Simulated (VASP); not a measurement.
Data:

```
AuRb
1.0
    4.10459     0.00000     0.00000
    0.00000     4.10459     0.00000
    0.00000     0.00000     4.10459
Rb Au
1 1
Direct
  0.49806   0.51069   0.50720
  0.00194   0.98931   0.99280
```

Computed with LDA (Ceperley-Alder, Perdew-Zunger), VASP's LDA PAW potentials (set 64) (plane waves; VASP). Settings: 300 eV cut-off, 6×6×6 Γ-centred mesh, Fermi-Dirac smearing of 0.010 eV, potentials Rb_sv Au.

At this cut-off the stress carries a Pulay error, which pulls relaxed volumes low. Energy and stress use the plane-wave basis of the starting cell.

### Question
The ions, cell shape and volume are relaxed. Predict the relaxed structure.

### Answer

```
AuRb
1.0
    3.89940    -0.00088    -0.00059
   -0.00089     3.89069     0.00329
   -0.00059     0.00328     3.89560
Rb Au
1 1
Direct
  0.49999   0.50002   0.50002
  0.00001   0.99998   0.99998
```
Space group Pm-3m (221), at a tolerance of 0.03 Å.

### Question
How do energy and volume change from the first to the last step?

### Answer
The energy (σ→0) changes by -48.7 meV/atom and the volume by -14.5 %, in 9 ionic steps.

The structure comes from a computed database's RbAu entry; how it stands against other phases isn't given here. In the starting cell atoms are displaced from their ideal sites. This run relaxes it. The run is one of a series of settings (EDIFFG = -0.01, IBRION = 2, ISIF = 3, NSW = 50 against the base run), some of them coarse on purpose.
